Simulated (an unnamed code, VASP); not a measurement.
# Te2Mo: VASP beside the unnamed code, part 2 of 3

One calculation is typed for both programs; each brings its own data sets. How far apart do they land? The cell is taken from a series of runs on this material, whose earlier steps may have relaxed, scaled, displaced or heated it; both programs get it as it stands.

VASP 6.6.1 and the unnamed code.

So far: Set-up; VASP: zone-centre phonons, PBEsol, pair 1.

### 3. The unnamed code: zone-centre phonons, PBEsol, pair 1

Level of this step: the unnamed code beside VASP: Kohn-Sham DFT, plane waves, PBEsol (unnamed code).

The unnamed code runs on its PAW soft_1 files.

The same cell, functional and mesh now go to the unnamed code, which takes its cutoff from its data sets.

The input, input.yaml:

```yaml
crystal:
  lattice:
    - [3.6655248918, 0.0, 0.0]
    - [-1.8327624459, 3.0232739756, 0.0]
    - [0.0, 0.0, 31.0]
  atoms:
    - { symbol: Mo, position: [0.3305912049, 0.6611824099, 0.3225806452] }
    - { symbol: Te, position: [0.6680377309, 0.3360754618, 0.3796762793] }
    - { symbol: Te, position: [0.6680377309, 0.3360754618, 0.2654850111] }
  periodic: [true, true, false]
kpoints:
  mp_grid: { grid: [9, 9, 1] }
hamiltonian:
  xc: pbesol
  pseudopotentials: { kind: paw, paw: { folder: soft_1 }, xc_functional: pbe }
scf:
  occupations: { method: fixed }
output:
  eigenvalues: true
phonons:
  method: dfpt
```

On the command line:

```
$ dft run input.yaml --threads 4 --pin off --max-ram 16384MiB --backend cpu --events-out ev --progress --plain --runs-dir out
```

Numbers of over 12 decimals in the logs are rounded to 6 here.

Output:

```text
Warning: crystal.symmetry: narrowed to the stabiliser of the run's FFT grids — unitary ops 4 → 2. A phonons.method: dfpt run fills in the rows of the dynamical matrix that it does not solve by its symmetry operations, which is exact only for operations that map its FFT grids onto themselves: filled in by any other, the frequencies could depend on the order in which like atoms are typed, or, by more than the grids' own error, on where the crystal sits among the grids' points. Excluded: 2 operations. The run can therefore solve more perturbations, solve them on more k-points, or both, and cost more. [rest of the remark cut]
Engine: dft, aarch64-unknown-linux-gnu
Pseudopotentials: kind: paw
Pseudopotential: Mo, paw, valence charge 14, recommended cutoff 420 eV (normal), soft_1/Mo.paw
Pseudopotential: Te, paw, valence charge 16, recommended cutoff 420 eV (normal), soft_1/Te.paw
Functional definition: PBEsol
  exchange = pbesol_x
  correlation = pbesol_c
Crystal: 3 atoms, lattice volume = 343.538 Å³
Basis set: ecut = 420 eV, 6635 PW (Γ), exchange–correlation on 60×60×432 points (8 copies of the dense FFT grid, shifted against one another)
Bands: 28, of which v1, the nominal top of the filled ones, is band 23 counted from 1 (22 counted from 0)
Symmetry: 4 space group operations
k-points: 25 of 81 (irreducible under 2 space group operations, time reversal used)
Non-local potential: Mo, projectors of the file, l = 0: 3, l = 1: 2, l = 2: 2, l = 3: 1
Non-local potential: Te, projectors of the file, l = 0: 2, l = 1: 2, l = 2: 2, l = 3: 1
PAW form: soft (Blöchl's): semilocal exchange-correlation on the pseudo side does not see the compensation charge
PAW frozen core: Mo, regenerated for the run's functional, and the local potential with it (the file was generated under x = pbe(κ = 0.804, μ = 0.219515), c = pbe(β = 0.066725))
PAW frozen core: Te, regenerated for the run's functional, and the local potential with it (the file was generated under x = pbe(κ = 0.804, μ = 0.219515), c = pbe(β = 0.066725))
PAW one-centre angular grid: Mo, 590 points (default); XC on 64 Gauss nodes
PAW one-centre angular grid: Te, 590 points (default); XC on 64 Gauss nodes
Initial density: superposition of atomic densities (neutral atoms: chi_scale 0, normalization atom)
Initial wavefunctions: pseudopotential atomic-orbital guess
Functional: x = pbesol(κ = 0.804, μ = 0.123457), c = pbesol(β = 0.046)
SCF iter   1: F=—  HF=-18702.171655 eV  |F-HF|=—  |Δ(HF+E_count)|=         —  Δρ=2.44e-2  dr2=2.82e0  ethr=3.10e-3  ⟨swp⟩=7.6  Hψ=3591  notcnv=0  defer=69
preconditioner: auto → Resta (q_TF=auto, 1.951 Å⁻¹)  ε∞=2.2  [insulator: Δε(μ)=0.997 eV  Ē_g=7.665 eV  n_scr=18 (ndim 8)  ℏωp=8.5 eV  f_vac=0.746  ε∞_Penn≈2.2  vacuum switching on, ρ_ref=4.3e-3 e/Å³]
SCF iter   2: F=—  HF=-18701.816088 eV  |F-HF|=—  |Δ(HF+E_count)|=   3.56e-1  Δρ=1.63e-2  dr2=3.22e0  ethr=3.10e-3  ⟨swp⟩=4.0  Hψ=1794  notcnv=0  defer=71
SCF iter   3: F=—  HF=-18701.497981 eV  |F-HF|=—  |Δ(HF+E_count)|=   3.18e-1  Δρ=9.59e-3  dr2=4.99e-1  ethr=3.10e-3  ⟨swp⟩=4.1  Hψ=1280  notcnv=0  defer=67
SCF iter   4: F=—  HF=-18701.427052 eV  |F-HF|=—  |Δ(HF+E_count)|=   7.09e-2  Δρ=3.42e-3  dr2=4.05e-2  ethr=1.08e-3  ⟨swp⟩=2.8  Hψ=1157  notcnv=0  defer=70
SCF iter   5: F=—  HF=-18701.420293 eV  |F-HF|=—  |Δ(HF+E_count)|=   6.76e-3  Δρ=5.37e-4  dr2=8.09e-4  ethr=8.82e-5  ⟨swp⟩=3.6  Hψ=1308  notcnv=0  defer=75
SCF iter   6: F=—  HF=-18701.420386 eV  |F-HF|=—  |Δ(HF+E_count)|=   9.37e-5  Δρ=1.34e-4  dr2=8.57e-5  ethr=1.76e-6  ⟨swp⟩=3.4  Hψ=1424  notcnv=0  defer=75
SCF iter   7: F=—  HF=-18701.420383 eV  |F-HF|=—  |Δ(HF+E_count)|=   3.48e-6  Δρ=1.78e-5  dr2=1.69e-6  ethr=1.86e-7  ⟨swp⟩=3.5  Hψ=1361  notcnv=0  defer=74
SCF iter   8: F=—  HF=-18701.420474 eV  |F-HF|=—  |Δ(HF+E_count)|=   9.16e-5  Δρ=5.75e-6  dr2=1.46e-7  ethr=3.67e-9  ⟨swp⟩=3.5  Hψ=1472  notcnv=0  defer=72
SCF iter   9: F=—  HF=-18701.420474 eV  |F-HF|=—  |Δ(HF+E_count)|=   1.22e-7  Δρ=1.32e-6  dr2=7.68e-9  ethr=3.17e-10  ⟨swp⟩=3.7  Hψ=1525  notcnv=0  defer=72
SCF iter  10: F=—  HF=-18701.420474 eV  |F-HF|=—  |Δ(HF+E_count)|=   3.72e-9  Δρ=3.56e-7  dr2=4.55e-10  ethr=1.67e-11  ⟨swp⟩=3.1  Hψ=1426  notcnv=0  defer=71
SCF iter  11: F=-18701.420474 eV  HF=-18701.420474 eV  |F-HF|=3.64e-11  |Δ(HF+E_count)|=  3.60e-10  Δρ=9.65e-8  dr2=4.84e-11  ethr=1.00e-12  ⟨swp⟩=28.6  Hψ=7901  notcnv=0
SCF 1 converged in 11 iterations: F = -18701.420474 eV  dr2 = 4.84e-11
  greatest PAW one-centre occupation: 0.998 electrons in one spin orbital (limit 2), on the Mo atom at site 0 (counted from 0), in its partial waves of l = 0
DFPT response loops at Γ: preconditioner auto → none (the input reference at scf.mixing.eps_inf says where Resta's filter doesn't serve); β = 0.50; Broyden in place of MSR1
SCF converged after 11 iterations
Free energy (F): -18701.420474 eV
Harris-Foulkes:  -18701.420474 eV  (|F-HF|=3.64e-11)
Internal energy: -18701.420474 eV  (E = F + TS)
E sigma→0 (E₀):  -18701.420474 eV
Fermi energy:    -5.027227 eV
--- Per-component energies (eV) ---
  E_band       = -1363.857271
  E_kinetic    = 767.560632
  E_local      = -106818.338751  (includes V_loc(G=0)·N_el)
  E_nonlocal   = 289.168982
  E_hartree    = 52888.099925
  E_xc         = -417.692425
  E_vxc        = -422.299716  (∫ρ·V_xc dr)
  E_paw        = -12343.308425  (= ΣΔE_a)
  E_vpaw       = -956.148821  (= ΣTr[D̂ρ^β])
  E_aug_tail   = 0.000218  (compensation charges beyond the density's cutoff)
  E_ewald      = 46932.130447
  E_core_change = 0.958922  (= ΣΔE_core)
  E_smearing   = -0.000000  (= −TS)
  E_closure    = 0.000000  (closes the sum)
  Σ components = -18701.420474   (vs F -18701.420474, Δ=0.00e0)
--- Band table (eV; the first three rows and the last of 25) ---
  k-point 0: bands = [... 19 lower, -6.5481, -6.0959, -5.8246, -5.3257, -2.1125, -1.8913 (-1.8913°), -1.8538 (-1.8538°), -1.4894, ... 1 higher]
  k-point 1: bands = [... 19 lower, -6.8285, -6.3399, -5.6391, -5.3493, -2.5034, -2.2777, -2.2545, -1.9516, ... 1 higher]
  k-point 2: bands = [... 19 lower, -6.8574, -6.4709, -5.8406, -5.5607, -3.2041, -2.9393, -2.8597, -1.6765, ... 1 higher]
  k-point 24: bands = [... 19 lower, -7.7142, -7.3338, -6.1569, -5.3335, -3.6308, -3.5386, -2.7707, -1.4990, ... 1 higher]
  ° read free of the cell's end (the report's vacuum.weakly_bound_levels)
--- Phonons (Γ-DFPT): 9 representative perturbations + reference, on 25 of 81 k-points (Σ response iterations 36) ---
  ASR residual: 1.640e-4 → 0.000e0 eV/Å²; symmetrization residual: 5.527e-5 eV/Å²
  The last average, over the group as it would stand without the narrowing to the FFT grids, took up to 1.817e-5 eV/Å² of the zone centre's force constants
  ASR residual per site (eV/Å²): 1.64e-4 6.25e-5 6.35e-5
  Γ frequencies (cm⁻¹): 0.00 0.00 0.00 116.21 116.96 172.37 230.81 236.97 290.75
  non-analytic LO–TO correction: not included (Born effective charges unavailable; polar crystals: no LO–TO splitting at Γ)
```

Run time: 80 s. Hardware: 4 threads of Arm Neoverse V1, shared host; peak memory 1.3 GiB.

### 4. Side by side

Known differences besides the potentials themselves: fixed occupations in the unnamed code, narrow Gaussian smearing in VASP; the unnamed code cuts the interaction across the vacuum, VASP repeats the sheet without a dipole correction; the data sets hold 46 valence electrons in the unnamed code (on its PAW soft_1 files) and 26 in VASP; the cutoff is 420 eV in the unnamed code and 500 eV in VASP; the unnamed code makes its cores anew for this functional, VASP keeps those of its PBE data sets. Total energies have different zeros and are not compared.

The two programs side by side:

```
             quantity  unnamed  VASP  difference
optical mode 1 (cm⁻¹)   116.2  116.3     -0.11 %
optical mode 2 (cm⁻¹)   117.0  117.0     -0.06 %
optical mode 3 (cm⁻¹)   172.4  173.1     -0.41 %
optical mode 4 (cm⁻¹)   230.8  230.8     +0.00 %
optical mode 5 (cm⁻¹)   237.0  237.0     +0.00 %
optical mode 6 (cm⁻¹)   290.8  291.6     -0.28 %
```

Modes are paired by rising frequency, not by their patterns, so a pair may set unlike modes beside each other; they are those without the splitting of longitudinal modes. Where the cell holds vacuum, a pressure given here is an average over it and none of the material.

### 5. The unnamed code: zone-centre phonons, PBEsol, pair 2

Second derivatives magnify differences that forces hide, and they need a tight electronic threshold.

The cell is taken from a series of runs on this material, whose earlier steps may have relaxed, scaled, displaced or heated it; both programs get it as it stands.

input.yaml, the sections that differ from step 3:

```yaml
crystal:
  lattice:
    - [3.4909760873, 0.0, 0.0]
    - [-1.7454880436, 3.1744376746, 0.0]
    - [0.0, 0.0, 31.0]
  atoms:
    - { symbol: Mo, position: [0.335720094, 0.6714401881, 0.3225806452] }
    - { symbol: Te, position: [0.6654732862, 0.3309465726, 0.3796808638] }
    - { symbol: Te, position: [0.6654732862, 0.3309465726, 0.2654804266] }
  periodic: [true, true, false]
# kpoints, hamiltonian, scf, output, phonons: as in step 3
```

Output:

```text
[...]
Crystal: 3 atoms, lattice volume = 343.538 Å³
Basis set: ecut = 420 eV, 6633 PW (Γ), exchange–correlation on 60×60×432 points (8 copies of the dense FFT grid, shifted against one another)
Bands: 28, of which v1, the nominal top of the filled ones, is band 23 counted from 1 (22 counted from 0)
Symmetry: 4 space group operations
[...]
k-point 24: bands = [... 19 lower, -7.7709, -7.0986, -6.0251, -5.5789, -3.6086, -3.1691, -2.9377, -1.3235, ... 1 higher]
  ° read free of the cell's end (the report's vacuum.weakly_bound_levels)
[...]
ASR residual: 2.652e-4 → 0.000e0 eV/Å²; symmetrization residual: 4.623e-5 eV/Å²
[...]
ASR residual per site (eV/Å²): 2.65e-4 6.68e-5 5.82e-5
  Γ frequencies (cm⁻¹): 0.00 0.00 0.00 115.76 117.33 172.31 231.32 236.48 290.66
[...]
[key lines of the parts left out:]
SCF converged after 11 iterations
Free energy (F): -18701.418184 eV
Fermi energy:    -5.026634 eV
```

Elapsed: 78 s, on 4 threads of Arm Neoverse V1, shared host; peak memory 1.3 GiB.

### 6. VASP: zone-centre phonons, PBEsol, pair 2

The same cell, functional and mesh now go to VASP, with its own data sets.

The input, INCAR:

```
SYSTEM = Te2Mo
PREC = Accurate
ENCUT = 500
EDIFF = 1E-08
NELM = 120
ISMEAR = 0
SIGMA = 0.01
LREAL = .FALSE.
ALGO = Normal
GGA = PS
NBANDS = 19
LASPH = .TRUE.
LORBIT = 11
LWAVE = .FALSE.
LCHARG = .FALSE.
ISIF = 2
IBRION = 8
GGA_COMPAT = .FALSE.
EFERMI = MIDGAP
NELMDL = -8
KPAR = 2
```

The input, POSCAR:

```
Te2Mo
1.0
    3.4909760873      0.0000000000      0.0000000000
   -1.7454880436      3.1744376746      0.0000000000
    0.0000000000      0.0000000000     31.0000000000
Mo Te
1 2
Direct
    0.3357200940      0.6714401881      0.3225806452
    0.6654732862      0.3309465726      0.3796808638
    0.6654732862      0.3309465726      0.2654804266
```

The input, KPOINTS:

```
Automatic mesh
0
Gamma
9 9 1
0 0 0
```

PAW data sets: Mo_sv and Te (PBE family, release 64).

On the command line:

```
$ mpirun -np 2 vasp_std
```

Output:

```text
[banner, memory and clock lines left out]
running    2 mpi-ranks, on    1 nodes
[...]
[... a notice as in an earlier step ...]

 LDA part: xc-table for (Slater+PW92), standard interpolation
 POSCAR, INCAR and KPOINTS ok, starting setup
[...]
entering main loop
       N       E                     dE             d eps       ncg     rms          rms(c)
DAV:   1     0.129520025529E+03    0.12952E+03   -0.11807E+04  1350   0.955E+02
DAV:   2    -0.887848442420E+01   -0.13840E+03   -0.13607E+03  1343   0.189E+02
DAV:   3    -0.200907954677E+02   -0.11212E+02   -0.11127E+02  1368   0.469E+01
DAV:   4    -0.203212580714E+02   -0.23046E+00   -0.22963E+00  1370   0.698E+00
[...]
DAV:  29    -0.195474501012E+02   -0.25369E-07    0.30090E-09   664   0.411E-05    0.602E-05
DAV:  30    -0.195474501162E+02   -0.14961E-07    0.30065E-09   617   0.312E-05    0.181E-05
DAV:  31    -0.195474501189E+02   -0.26976E-08    0.30681E-09   613   0.179E-05
   1 F= -.19547450E+02 E0= -.19547450E+02  d E =0.000000E+00
[...]
RMM:  11    -0.387600255655E-01    0.14157E-07   -0.72614E-09  1749   0.573E-05    0.972E-06
RMM:  12    -0.387600046949E-01    0.20871E-07   -0.25528E-08  1659   0.434E-05    0.584E-06
RMM:  13    -0.387599998720E-01    0.48229E-08    0.98453E-08  1680   0.369E-05    0.280E-06
 first order change of Fermi-energy  -0.27538E-01
 force on displaced ion       2 direction 2 :  -0.000  -6.590   0.495
 Linear response progress:
  Degree of freedom:   6/  6
       N       E                     dE             d eps       ncg     rms          rms(c)
RMM:   1    -0.888644149655E-01   -0.88864E-01    0.20990E-02  2322   0.108E+00
RMM:   2    -0.844140286331E-01    0.44504E-02   -0.58904E-03  1639   0.342E-01    0.181E-01
RMM:   3    -0.843036741761E-01    0.11035E-03   -0.10100E-03  1507   0.169E-01    0.171E-01
RMM:   4    -0.842419466073E-01    0.61728E-04   -0.14833E-04  1477   0.719E-02    0.116E-01
[...]
RMM:  32    -0.842712862972E-01   -0.10329E-09   -0.24376E-07   726   0.707E-05    0.301E-07
RMM:  33    -0.842712862286E-01    0.68625E-10   -0.13450E-07   781   0.707E-05    0.270E-06
RMM:  34    -0.842712861940E-01    0.34599E-10    0.53238E-08   590   0.708E-05    0.161E-06
 first order change of Fermi-energy   0.13264E+01
 force on displaced ion       2 direction 3 :   0.000   0.499 -12.503
 Linear response finished
```

OUTCAR, selected parts (step 6):

```text
  Total       -0.5539686     -2.6228908      0.1013504     -0.0000000      0.0000000      0.0000000
  in kB       -2.5835708    -12.2325054      0.4726731     -0.0000000      0.0000000      0.0000000
  external PRESSURE =      -4.7811344 kB  Pullay stress =       0.0000000 kB

 POSITION                                       TOTAL-FORCE (eV/Angst)
 -----------------------------------------------------------------------------------
     -0.00000      2.13145     10.00000         0.000000      0.002088      0.000000
      1.74549      1.05057     11.77011        -0.000000     -0.001044      0.030957
      1.74549      1.05057      8.22989        -0.000000     -0.001044     -0.030957
 -----------------------------------------------------------------------------------
    total drift:                                0.000001     -0.000224      0.000000

[... 1 part as in an earlier step ...]

[... 1 further part left out ...]
```

### 7. Comparison

What differs besides the data sets and the points named for the pairs above, as far as they apply: the data sets hold 46 valence electrons in the unnamed code (on its PAW soft_1 files) and 26 in VASP. Total energies have different zeros and are not compared.

Compared:

```
             quantity  unnamed  VASP  difference
optical mode 1 (cm⁻¹)   115.8  115.9     -0.08 %
optical mode 2 (cm⁻¹)   117.3  117.4     -0.04 %
optical mode 3 (cm⁻¹)   172.3  173.0     -0.42 %
optical mode 4 (cm⁻¹)   231.3  231.4     -0.03 %
optical mode 5 (cm⁻¹)   236.5  236.5     -0.01 %
optical mode 6 (cm⁻¹)   290.7  291.5     -0.28 %
```

Modes are paired by rising frequency, not by their patterns, so a pair may set unlike modes beside each other; they are those without the splitting of longitudinal modes. Where the cell holds vacuum, a pressure given here is an average over it and none of the material.

[end of part 2 of 3]

[Lines on the potential files, build, host, timing and source positions are cut from VASP's logs without a mark.]

[Logs are printed without paths, hosts, clocks, repeated set-up lines and the standing remarks that a program may print on its own settings, such as how far it seeks lower states.]

[Hosts, paths, dates, database ids (printed as entryN), source tags and the programs' standing remarks are cut or masked in the printed files.]

[VASP runs that did not converge can be left out without a line of their own.]
